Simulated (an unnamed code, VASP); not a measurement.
## TePb: VASP beside the unnamed code

Wanted: the spread between two codes on one cell, functional and k mesh. The cell is taken from a series of runs on this material, whose earlier steps may have relaxed, scaled, displaced or heated it; both programs get it as it stands.

Calculated with the unnamed code; plane waves, with VASP 6.6.1 beside it; HSE06.

### Step 1. The structure

The structure is cubic, space group Fm-3m (No. 225). Conventional cell: a = 6.312 Å, b = 6.312 Å, c = 6.312 Å, α = 90.00°, β = 90.00°, γ = 90.00°. Nearest to Pb lie 6 Te at 3.16 Å. Nearest to Te lie 6 Pb at 3.16 Å. Farther neighbours and most contacts between anions are not listed.

### Step 2. The unnamed code: single point, HSE06

The unnamed code runs on its PAW soft_1 files.

With cell and atoms fixed, the geometry can't cause a difference; cores, projectors, grids and the points listed under the comparison can.

The input, input.yaml:

```yaml
crystal:
  lattice:
    - [0.0, 3.155987631, 3.155987631]
    - [3.155987631, 0.0, 3.155987631]
    - [3.155987631, 3.155987631, 0.0]
  atoms:
    - { symbol: Pb, position: [0.0, 0.0, 0.0] }
    - { symbol: Te, position: [0.5, 0.5, 0.5] }
kpoints:
  mp_grid: { grid: [5, 5, 5] }
scf:
  occupations: { method: fermi_dirac, width: 0.02 }
hamiltonian:
  xc: hse06
  pseudopotentials: { kind: paw, paw: { folder: soft_1 } }
basis:
  ecutwfc: 600
output:
  forces: true
  stress: true
```

Started as:

```sh
> dft run input.yaml --threads 8 --pin off --max-ram 18432MiB --backend cpu --events-out ev --progress --plain --runs-dir out
```

Numbers of over 12 decimals in the logs are rounded to 6 here.

The log of the run:

```text
Warning: output.stress: scf.convergence.dr2_threshold = 1e-7 eV (the SCF's general default) is looser than the 2e-10 eV advised for a printed stress (1e-10 eV for each atom of the cell: 2). What an SCF threshold leaves in a stress goes as its square root, and in the free energy as the threshold itself, and one threshold admits the most on a small cell: [figures from the program's tests cut] Set scf.convergence.dr2_threshold to 2e-10 eV or tighter. The threshold is an SCF's pass mark: one that does not reach it within its budget of iterations ends unconverged, or closes short of it on a stop that the run arms, and scf.convergence.dr2_threshold's page says what that costs each kind of run
Warning: output.stress: scf.exx.energy_threshold = 1e-6 eV is looser than the 2e-8 eV advised for a stress under a hybrid functional (1e-8 eV for each atom of the cell: 2). Every SCF of the exchange loop can meet its threshold on dr2 while the loop round them stops early: no threshold on dr2 bounds what that leaves in the stress. Set scf.exx.energy_threshold to 2e-8 eV or tighter. The threshold is the loop's pass mark: a loop that does not reach it within its budget of cycles ends unconverged, and scf.exx.energy_threshold's page has the law
Engine: dft, aarch64-unknown-linux-gnu
Pseudopotentials: kind: paw
Pseudopotential: Pb, paw, valence charge 14, recommended cutoff 420 eV (normal), soft_1/Pb.paw
Pseudopotential: Te, paw, valence charge 16, recommended cutoff 420 eV (normal), soft_1/Te.paw
Functional definition: HSE06
  parameter a = 0.25
  parameter omega = 0.11/bohr
  exchange = pbe_x - a*pbe_x_sr(omega) + a*exact_x_sr(omega)
  correlation = pbe_c
Crystal: 2 atoms, lattice volume = 62.869 Å³
Basis set: ecut = 600 eV, 2085 PW (Γ), exchange–correlation on 72×72×72 points (8 copies of the dense FFT grid, shifted against one another)
Bands: 19, of which v1, the nominal top of the filled ones, is band 15 counted from 1 (14 counted from 0)
Symmetry: 48 space group operations
Space group: Fm-3m (ITA 225), of the structure as read, at distance tolerance 4.0e-5 Å
k-points: 10 of 125
Non-local potential: Pb, projectors of the file, l = 0: 2, l = 1: 2, l = 2: 2, l = 3: 1
Non-local potential: Te, projectors of the file, l = 0: 2, l = 1: 2, l = 2: 2, l = 3: 1
PAW form: soft (Blöchl's): semilocal exchange-correlation on the pseudo side does not see the compensation charge
PAW frozen core: Pb, regenerated for the run's functional, and the local potential with it (the file was generated under x = pbe(κ = 0.804, μ = 0.219515), c = pbe(β = 0.066725))
PAW frozen core: Te, regenerated for the run's functional, and the local potential with it (the file was generated under x = pbe(κ = 0.804, μ = 0.219515), c = pbe(β = 0.066725))
PAW one-centre angular grid: Pb, 590 points (default); XC on 64 Gauss nodes
PAW one-centre angular grid: Te, 590 points (default); XC on 64 Gauss nodes
Initial density: superposition of atomic densities (chi_scale 0.1, normalization cell, long waves kept (reshape's long-wave potential 0.00 eV rms))
Initial wavefunctions: pseudopotential atomic-orbital guess
Functional: x = pbe(κ = 0.804, μ = 0.219515), c = pbe(β = 0.066725), warm-up for x = pbe(κ = 0.804, μ = 0.219515) + 0.25 (exact − pbe) at short range (hse, ω = 0.207870 Å⁻¹), c = pbe(β = 0.066725); HSE06 as pw.x's `hse` composes it (authors' and Libxc's form: `xc: wpbeh`)
SCF iter   1: F=—  HF=-18889.858632 eV  |F-HF|=—  |Δ(HF+E_count)|=         —  Δρ=2.49e-2  dr2=1.02e0  ethr=1.00e-1  ⟨swp⟩=7.2  Hψ=538  notcnv=0
preconditioner: auto → none  [insulator: Δε(μ)=1.290 eV  Ē_g=14.544 eV  σ=0.020 eV  W_gap=1.00  n_scr=14 (ndim 8)  ℏωp=20.9 eV  f_vac=0.000  D(μ)=0.00/eV (n_scr^D=0)]
iter 2 solved again at ethr=1.91e-4 eV; its pass at ethr=3.41e-3 eV (dr2=5.74e-2 eV) is discarded
SCF iter   2: F=—  HF=-18889.589975 eV  |F-HF|=—  |Δ(HF+E_count)|=   2.69e-1  Δρ=8.10e-3  dr2=5.70e-2  ethr=1.91e-4  ⟨swp⟩=2.9  Hψ=947  notcnv=0
SCF iter   3: F=—  HF=-18889.567870 eV  |F-HF|=—  |Δ(HF+E_count)|=   2.21e-2  Δρ=3.44e-3  dr2=5.65e-3  ethr=1.90e-4  ⟨swp⟩=4.0  Hψ=492  notcnv=0
SCF iter   4: F=-18889.568507 eV  HF=-18889.568517 eV  |F-HF|=1.07e-5  |Δ(HF+E_count)|=   6.47e-4  Δρ=5.29e-4  dr2=1.07e-4  ethr=1.88e-5  ⟨swp⟩=3.5  Hψ=489  notcnv=0  defer=1
SCF 1 stopped early in 4 iterations: F = -18889.568507 eV  dr2 = 1.07e-4
  greatest PAW one-centre occupation: 0.998 electrons in one spin orbital (limit 2), on the Te atom at site 1 (counted from 0), in its partial waves of l = 2
Initial density: handed on by an earlier stage of this run
Initial wavefunctions: those handed on with the density
Functional: x = pbe(κ = 0.804, μ = 0.219515) + 0.25 (exact − pbe) at short range (hse, ω = 0.207870 Å⁻¹), c = pbe(β = 0.066725); HSE06 as pw.x's `hse` composes it (authors' and Libxc's form: `xc: wpbeh`)
Exchange kernel: α = 0.2500, screened, ω = 0.2079 Å⁻¹, Wigner–Seitz truncation, v(0) = 1046.1239 eV·Å³, q-mesh 5×5×5, nearest image of the exchange supercell L = 22.32 Å, pair-density grid 20×20×20, without the augmentation charges, whose exchange is taken in its separable form by FFT convolution over the k-point mesh (sized by the pseudopotential files, 30×30×30 at the most), smooth part of the exact exchange by density-matrix convolution
Frozen-core exchange: fock
SCF iter   1: F=—  HF=-18897.583260 eV  |F-HF|=—  |Δ(HF+E_count)|=         —  Δρ=5.07e-3  dr2=1.27e-2  ethr=3.57e-6  ⟨swp⟩=6.7  Hψ=879  notcnv=0
preconditioner: auto → none  [insulator: Δε(μ)=1.449 eV  Ē_g=16.737 eV  σ=0.020 eV  W_gap=1.00  n_scr=14 (ndim 8)  ℏωp=20.9 eV  f_vac=0.006  D(μ)=0.00/eV (n_scr^D=0)]
SCF iter   2: F=—  HF=-18897.579247 eV  |F-HF|=—  |Δ(HF+E_count)|=   4.01e-3  Δρ=1.20e-3  dr2=1.20e-3  ethr=3.57e-6  ⟨swp⟩=4.0  Hψ=545  notcnv=0
SCF iter   3: F=—  HF=-18897.584318 eV  |F-HF|=—  |Δ(HF+E_count)|=   5.07e-3  Δρ=9.43e-4  dr2=4.09e-4  ethr=1.81e-6  ⟨swp⟩=4.0  Hψ=568  notcnv=0
SCF iter   4: F=—  HF=-18897.584213 eV  |F-HF|=—  |Δ(HF+E_count)|=   1.05e-4  Δρ=1.66e-4  dr2=2.62e-5  ethr=1.27e-6  ⟨swp⟩=3.0  Hψ=391  notcnv=0
SCF iter   5: F=-18897.584293 eV  HF=-18897.584295 eV  |F-HF|=1.89e-6  |Δ(HF+E_count)|=   8.22e-5  Δρ=7.86e-5  dr2=4.89e-6  ethr=3.89e-8  ⟨swp⟩=4.0  Hψ=469  notcnv=0
SCF 2 stopped early in 5 iterations: F = -18897.584293 eV  dr2 = 4.89e-6
hybrid outer 1: dexx = +5.744e-3 eV, tail = 2.56e-5 eV
Exchange kernel: α = 0.2500, screened, ω = 0.2079 Å⁻¹, Wigner–Seitz truncation, v(0) = 1046.1239 eV·Å³, q-mesh 5×5×5, nearest image of the exchange supercell L = 22.32 Å, pair-density grid 20×20×20, without the augmentation charges, whose exchange is taken in its separable form by FFT convolution over the k-point mesh (sized by the pseudopotential files, 30×30×30 at the most), smooth part of the exact exchange by density-matrix convolution
Frozen-core exchange: fock
SCF iter   1: F=—  HF=-18897.584024 eV  |F-HF|=—  |Δ(HF+E_count)|=         —  Δρ=4.63e-5  dr2=1.19e-6  ethr=4.27e-7  ⟨swp⟩=4.7  Hψ=453  notcnv=0
preconditioner: auto → none  [insulator: Δε(μ)=1.462 eV  Ē_g=16.721 eV  σ=0.020 eV  W_gap=1.00  n_scr=14 (ndim 8)  ℏωp=20.9 eV  f_vac=0.007  D(μ)=0.00/eV (n_scr^D=0)]
SCF iter   2: F=—  HF=-18897.584024 eV  |F-HF|=—  |Δ(HF+E_count)|=   1.36e-7  Δρ=1.36e-5  dr2=1.52e-7  ethr=3.68e-9  ⟨swp⟩=4.4  Hψ=513  notcnv=0
SCF iter   3: F=—  HF=-18897.584025 eV  |F-HF|=—  |Δ(HF+E_count)|=   3.99e-7  Δρ=8.44e-6  dr2=7.01e-8  ethr=2.63e-10  ⟨swp⟩=4.6  Hψ=589  notcnv=0
SCF iter   4: F=-18897.584025 eV  HF=-18897.584025 eV  |F-HF|=8.15e-10  |Δ(HF+E_count)|=   3.53e-8  Δρ=9.48e-7  dr2=3.26e-9  ethr=2.04e-10  ⟨swp⟩=3.0  Hψ=434  notcnv=0
SCF 3 converged in 4 iterations: F = -18897.584025 eV  dr2 = 3.26e-9
  Residual-converged pass: ⟨swp⟩=4.0  Hψ=488  notcnv=0  max |occ|·‖R‖ = 2.4e-6 eV (tolerance 2.4e-6 eV)  dr2=3.05e-9  dr2_onsite=1.05e-10  max |Δocc| = 1.5e-23
hybrid outer 2: dexx = +3.756e-7 eV, tail = 1.05e-8 eV, Δε = 2.63e-3 eV (about 8.20e-5 eV left of the loop's levels)
hybrid SCF converged: 2 outer / 9 inner (+4 warm-up), last move |dexx| = 3.76e-7 eV, tail = 1.05e-8 eV
Stability not checked: this state was not tested for a lower state beside it, because the functional holds exact exchange (a hybrid, or Hartree-Fock), whose exchange loop this test does not read (fock_operator; see scf.lower_state_search)
Free energy (F): -18897.584025 eV
Frozen-core exchange: fock
Harris-Foulkes:  -18897.584025 eV  (|F-HF|=8.15e-10)
Internal energy: -18897.584025 eV  (E = F + TS)
E sigma→0 (E₀):  -18897.584025 eV
Fermi energy:    10.289357 eV
--- Per-component energies (eV) ---
  E_band       = -342.550041
  E_kinetic    = 465.880557
  E_local      = -2608.260872  (includes V_loc(G=0)·N_el)
  E_nonlocal   = 370.558140
  E_hartree    = 1197.590592
  E_xc         = -263.741489
  E_vxc        = -193.374099  (∫ρ·V_xc dr)
  E_exx        = -76.712799  (= α·E_x^exact, valence–valence)
  E_paw        = -15062.320101  (= ΣΔE_a)
  E_vpaw       = -619.109992  (= ΣTr[D̂ρ^β])
  E_aug_tail   = -0.000001  (compensation charges beyond the density's cutoff)
  E_ewald      = -2920.728120
  E_core_change = 0.150060  (= ΣΔE_core)
  E_smearing   = -0.000000  (= −TS)
  E_closure    = 0.000008  (closes the sum)
  Σ components = -18897.584025   (vs F -18897.584025, Δ=-3.64e-12)
--- Forces (eV/Å), atoms counted from 1 ---
  atom   1  Pb    -0.00000000     0.00000000     0.00000000
  atom   2  Te     0.00000000    -0.00000000     0.00000000
  max |Σ_I F_I| component: 1.71e-30 eV/Å
--- Stress (GPa, compression-positive) ---
        5.056525       0.000000      -0.000000
       -0.000000       5.056525       0.000000
       -0.000000       0.000000       5.056525
  P = ⅓ Tr σ = 5.0565 GPa (50.565 kbar)
--- Band table (eV; the first three rows and the last of 10) ---
  k-point 0: bands = [... 11 lower, 4.0275, 7.8213, 7.8213, 7.8213, 14.5240, 14.5240]
  k-point 1: bands = [... 11 lower, 2.5364, 7.9463, 7.9463, 8.6871, 12.7564, 13.0086]
  k-point 2: bands = [... 11 lower, 0.3370, 8.2723, 8.2723, 9.5582, 11.0200, 11.3902]
  k-point 9: bands = [... 11 lower, 0.7096, 5.3286, 5.3875, 8.7416, 11.9948, 14.8310]
  guard bands above this table: 2 of the run's 19 bands. The solve was not asked for them (output.publish_guard_bands: true or output.eigenvalues: true publishes all)
```

Together with a second run for the bands (not shown), it took 4.4 min on 8 threads of Arm Neoverse V1, shared host.

In the SCF lines HF is the Harris–Foulkes energy and dr2 the Hartree energy of the density residual, in eV; the loop may stop once dr2 is under the threshold and the program's other checks hold. Hψ counts applications of the Hamiltonian.

The run ends at a pressure of 5.06 GPa.

### Step 3. VASP: single point, HSE06

The same cell, functional, mesh and smearing now go to VASP, with its own data sets.

Lines of VASP's logs that name or quote its potential files are left out.

The run reads the wave functions of an earlier VASP run, which isn't shown here.

The input, INCAR:

```
SYSTEM = TePb
PREC = Accurate
ENCUT = 400
EDIFF = 1E-06
NELM = 100
ISMEAR = -1
SIGMA = 0.02
LREAL = .FALSE.
ALGO = Normal
LHFCALC = .TRUE.
AEXX = 0.25
GGA = PE
HFSCREEN = 0.208
LASPH = .TRUE.
NBANDS = 16
PRECFOCK = Fast
LORBIT = 11
LWAVE = .FALSE.
LCHARG = .FALSE.
KPAR = 8
ISIF = 2
```

The input, POSCAR:

```
TePb
1.0
    0.0000000000      3.1559876310      3.1559876310
    3.1559876310      0.0000000000      3.1559876310
    3.1559876310      3.1559876310      0.0000000000
Pb Te
1 1
Direct
    0.0000000000      0.0000000000      0.0000000000
    0.5000000000      0.5000000000      0.5000000000
```

The input, KPOINTS:

```
Automatic mesh
0
Gamma
5 5 5
0 0 0
```

The projector-augmented-wave data sets are Pb_d and Te (PBE family, release 64).

Started as:

```sh
> mpirun -np 8 vasp_std
```

The log of the run:

```text
[banner, memory and clock lines left out]
running    8 mpi-ranks, on    1 nodes
 distrk:  each k-point on    1 cores,    8 groups
 distr:  one band on    1 cores,    1 groups

 POSCAR found type information on POSCAR PbTe
 POSCAR found :  2 types and       2 ions
|                                                                             |
|           W    W    AA    RRRRR   N    N  II  N    N   GGGG   !!!           |
|           W    W   A  A   R    R  NN   N  II  NN   N  G    G  !!!           |
|           W    W  A    A  R    R  N N  N  II  N N  N  G       !!!           |
|           W WW W  AAAAAA  RRRRR   N  N N  II  N  N N  G  GGG   !            |
|           WW  WW  A    A  R   R   N   NN  II  N   NN  G    G                |
|           W    W  A    A  R    R  N    N  II  N    N   GGGG   !!!           |
|                                                                             |
|     For optimal performance we recommend to set                             |
|       NCORE = 2 up to number-of-cores-per-socket                            |
|     NCORE specifies how many cores store one orbital (NPAR=cpu/NCORE).      |
|     This setting can greatly improve the performance of VASP for DFT.       |
|     The default, NCORE=1 might be grossly inefficient on modern             |
|     multi-core architectures or massively parallel machines. Do your        |
|     Unfortunately you need to use the default for GW and RPA                |
|     calculations (for HF NCORE is supported but not extensively tested      |
|     yet).                                                                   |
|                                                                             |

 LDA part: xc-table for (Slater+PW92), standard interpolation
 found WAVECAR, reading the header
 POSCAR, INCAR and KPOINTS ok, starting setup
 FFT: planning ... GRIDC
 FFT: planning ... GRID_SOFT
 FFT: planning ... GRID
 reading WAVECAR
 the WAVECAR file was read successfully
 initial charge from wavefunction
 entering main loop
       N       E                     dE             d eps       ncg     rms          rms(c)
DAV:   1    -0.888504839560E+01   -0.88850E+01   -0.11529E+00   320   0.100E+01    0.957E+00
DAV:   2    -0.889232512955E+01   -0.72767E-02   -0.34435E-02   376   0.131E+00    0.614E+00
DAV:   3    -0.889127370863E+01    0.10514E-02   -0.20260E-03   448   0.508E-01    0.377E+00
DAV:   4    -0.889098502188E+01    0.28869E-03   -0.45854E-04   376   0.219E-01    0.226E+00
DAV:   5    -0.889093004595E+01    0.54976E-04   -0.12428E-04   360   0.105E-01    0.137E+00
DAV:   6    -0.889091605466E+01    0.13991E-04   -0.18054E-05   352   0.462E-02    0.822E-01
DAV:   7    -0.889091151606E+01    0.45386E-05   -0.36251E-06   360   0.210E-02    0.491E-01
DAV:   8    -0.889091192735E+01   -0.41129E-06   -0.12654E-06   264   0.104E-02
   1 F= -.88909119E+01 E0= -.88909119E+01  d E =-.201181E-10
```

Parts of OUTCAR (step 3):

```text
ion  position               nearest neighbor table
   1  0.000  0.000  0.000-   2 3.16   2 3.16   2 3.16   2 3.16   2 3.16   2 3.16
   2  0.500  0.500  0.500-   1 3.16   1 3.16   1 3.16   1 3.16   1 3.16   1 3.16

  LATTYP: Found a face centered cubic cell.
 ALAT       =     6.3119752620

 Subroutine GETGRP returns: Found 48 space group operations
 (whereof 48 operations were pure point group operations)

The static configuration has the point symmetry O_h .

 Found     10 irreducible k-points:

   k-points           NKPTS =     10   k-points in BZ     NKDIM =    125   number of bands    NBANDS=     16

   dimension x,y,z NGX =    30 NGY =   30 NGZ =   30
   dimension x,y,z NGXF=    60 NGYF=   60 NGZF=   60

   ENCUT  =  400.0 eV  29.40 Ry    5.42 a.u.   7.28  7.28  7.28*2*pi/ulx,y,z

   NELECT =      20.0000    total number of electrons

 k-points in reciprocal lattice and weights: Automatic mesh
   0.00000000  0.00000000  0.00000000       0.008
   0.20000000  0.00000000  0.00000000       0.064
   0.40000000  0.00000000  0.00000000       0.064
   0.20000000  0.20000000  0.00000000       0.048
   0.40000000  0.20000000  0.00000000       0.192
  -0.40000000  0.20000000  0.00000000       0.192
  -0.20000000  0.20000000  0.00000000       0.096
   0.40000000  0.40000000  0.00000000       0.048
  -0.40000000  0.40000000  0.00000000       0.096
  -0.40000000  0.40000000  0.20000000       0.192

  exchange ACFDT corr.  =         0.00000000  see jH, gK, PRB 81, 115126

 average (electrostatic) potential at core
       1 -85.1124       2 -83.6984

 E-fermi :   6.5908

 k-point     1 :       0.0000    0.0000    0.0000
  band No.  band energies     occupation
    ...
      6      -7.6368      2.00000
      7       0.5941      2.00000
      8       4.4189      2.00000
      9       4.4189      2.00000
     10       4.4189      2.00000
     11      11.1433      0.00000
     12      11.1433      0.00000
     13      11.1433      0.00000
     14      12.4971      0.00000
     15      12.4971      0.00000
    ...

 k-point     2 :       0.2000    0.0000    0.0000
  band No.  band energies     occupation
    ...
      6      -7.2242      2.00000
      7      -0.8767      2.00000
      8       4.5434      2.00000
      9       4.5434      2.00000
     10       5.2743      2.00000
     11       9.3439      0.00000
     12       9.6191      0.00000
     13       9.6191      0.00000
     14      12.4578      0.00000
     15      13.3126      0.00000
    ...

 k-point     3 :       0.4000    0.0000    0.0000
  band No.  band energies     occupation
    ...
      6      -6.1682      2.00000
      7      -3.0570      2.00000
      8       4.8680      2.00000
      9       4.8680      2.00000
     10       6.1542      2.00000
     11       7.5863      0.00000
     12       8.0013      0.00000
     13       8.0013      0.00000
     14      14.3455      0.00000
     15      15.4005      0.00000
    ...

  Total        1.8787330      1.8787330      1.8787330     -0.0000000      0.0000000      0.0000000
  in kB       47.8784150     47.8784150     47.8784150     -0.0000000      0.0000000      0.0000000
  external PRESSURE =      47.8784150 kB  Pullay stress =       0.0000000 kB

  energy-cutoff  :      400.00
  volume of cell :       62.87
      direct lattice vectors                 reciprocal lattice vectors
     0.000000000  3.155987631  3.155987631    -0.158429011  0.158429011  0.158429011
     3.155987631  0.000000000  3.155987631     0.158429011 -0.158429011  0.158429011
     3.155987631  3.155987631  0.000000000     0.158429011  0.158429011 -0.158429011

 POSITION                                       TOTAL-FORCE (eV/Angst)
 -----------------------------------------------------------------------------------
      0.00000      0.00000      0.00000        -0.000000      0.000000      0.000000
      3.15599      3.15599      3.15599         0.000000     -0.000000      0.000000
 -----------------------------------------------------------------------------------
    total drift:                                0.000002      0.000003     -0.000001

  FREE ENERGIE OF THE ION-ELECTRON SYSTEM (eV)
  ---------------------------------------------------
  free  energy   TOTEN  =        -8.8909119273 eV

  energy  without entropy=       -8.8909119273  energy(sigma->0) =       -8.89091193

 total charge
# of ion       s       p       d       tot
------------------------------------------
    1        1.491   0.586   9.844  11.921
    2        1.337   2.176   0.023   3.536
--------------------------------------------------
tot          2.828   2.762   9.866  15.457

[... 3 further parts left out ...]
```

The run ends at a pressure of 4.79 GPa.

### Step 4. Comparison

Known differences besides the potentials themselves: exact exchange at q = 0 is treated differently, which shows on coarse meshes; VASP keeps PBE cores, the unnamed code makes them for the functional; the data sets hold 30 valence electrons in the unnamed code (on its PAW soft_1 files) and 20 in VASP; the cutoff is 600 eV in the unnamed code and 400 eV in VASP; VASP takes a coarser grid for exact exchange (PRECFOCK = Fast). Total energies have different zeros and are not compared.

The two programs side by side:

```
              quantity  unnamed  VASP  difference
        pressure (GPa)    5.06   4.79       +0.27
gap on the k mesh (eV)   1.462  1.432      +0.030
```

A gap on the mesh is an upper bound, since the band edges may lie between its points; neither run holds spin-orbit coupling, which can move the band edges of a compound of Pb.

### Step 5. Outcome

| Item | Value |
| --- | --- |
| difference in gap on the k mesh (single point, HSE06) | 0.030 eV |

**Reading.** The difference in gap on the k mesh is 0.030 eV (single point, HSE06), within the 0.08 eV picked in this series as the mark of a large difference. The data sets hold unlike numbers of valence electrons (30 in the unnamed code and 20 in VASP), so part of the differences may come from the potentials. Such differences can come from data sets, numerical settings and the points named under the comparisons, not from the functional's error against experiment.

[Lines on the potential files, build, host, timing and source positions are cut from VASP's logs without a mark.]

[Logs are printed without paths, hosts, clocks, repeated set-up lines and the standing remarks that a program may print on its own settings, such as how far it seeks lower states.]

[Hosts, paths, dates, database ids (printed as entryN), source tags and the programs' standing remarks are cut or masked in the printed files.]

[VASP runs that did not converge can be left out without a line of their own.]
